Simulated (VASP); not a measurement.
Ga2AsN:

```
Ga N As
1.0
     0.00000   -2.56430   -2.56430
    -2.56430    0.00000   -2.56430
     2.56430    2.56430   -5.12859
Ga N As
2 1 1
Cartesian
  0.0000 0.0000 -5.1286
  0.0000 0.0000 0.0000
  -1.2821 -1.2821 -6.4107
  1.2821 1.2821 -6.4107
```

The cell comes from a database or a generator and needn't be the stable form of this composition.

- Program: VASP 6.6.1
- Task: relaxation of cell and atoms
- Functional: PBE
- Potentials or basis: VASP PAW PBE potentials, release 64 (Ga_d, N, As)
- Cutoff: 600 eV
- k mesh: 8 × 8 × 8
- Occupations: gaussian, width 0.02 eV
- Spin: no spin polarisation

At the start: pressure 8.8 GPa; volume 16.86 Å³/atom.

**Question.** How do energy, volume and symmetry change on relaxing?

**Answer.** Over 12 steps the energy falls by 289.0 meV/atom and the volume is 17.43 Å³/atom (+3.4 %); space group R3m (No. 160, to 0.05 Å).

The path:
```
step  energy change (eV)  largest force (eV/Å)  pressure (GPa)  volume (Å³)
   1              0.0000                4.3895            8.77        67.45
   2             -0.9203                1.1729           -6.43        76.86
   3             -0.9252                1.4246           -5.65        75.99
   4             -1.1099                0.5567           -0.01        70.58
   5             -1.1130                0.3591           -0.81        71.13
   6             -1.1440                0.3497            0.26        69.83
   7             -1.1465                0.3856            0.73        69.35
   8             -1.1557                0.0845           -0.04        69.66
   9             -1.1557                0.0855           -0.02        69.65
  10             -1.1560                0.0243            0.10        69.62
  11             -1.1560                0.0219            0.09        69.63
  12             -1.1561                0.0066           -0.03        69.72
```

Final structure:
```
CELL_PARAMETERS angstrom
0.00000 -2.56987 -2.56987
-2.56987 0.00000 -2.56987
2.66242 2.66242 -5.23229
ATOMIC_POSITIONS crystal
Ga 0.51354 0.51354 0.45938
Ga 0.98334 0.98334 0.04998
N 0.87586 0.87586 0.37243
As 0.37726 0.37726 0.86821
```

Cost: the PBE cell relaxation behind this (4 atoms in its input) took 12 min of wall time on one MPI rank of AMD EPYC 9R45 (Zen 5). The command was `mpirun -np 1 vasp_std > vasp.out`. The host was shared with other jobs.
